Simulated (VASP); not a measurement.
```xyz
2
Lattice="0.0000 2.2539 2.3236 2.2539 0.0000 2.3236 2.2539 2.2539 0.0000" Properties=species:S:1:pos:R:3 pbc="T T T"
Hf     0.0000     0.0000     0.0000
C      2.2539     2.2539     2.3236
```

Computed with PBE GGA, VASP's PBE PAW potentials (set 64) (plane waves; VASP). Run with 600 eV cut-off, 12×12×12 Γ-centred mesh, first-order Methfessel-Paxton smearing of 0.10 eV, potentials Hf_pv C.

Unless said otherwise, spin-orbit coupling is left out, though it shifts the bands of the heavy elements here.

Question: Estimate the energy per atom (σ→0), pressure, band gap (on the k-mesh) with the smallest direct gap where there is one.

Answer: 
```
Property                                                    Result
------------------------  ----------------------------------------
band gap (on the k-mesh)  none (metal, semimetal or under 0.01 eV)
energy per atom (σ→0)                              -10.475 eV/atom
pressure                                                 16.93 GPa
```

The compound is HfC in the rock salt structure. This cell was strained or had an atom moved on purpose.
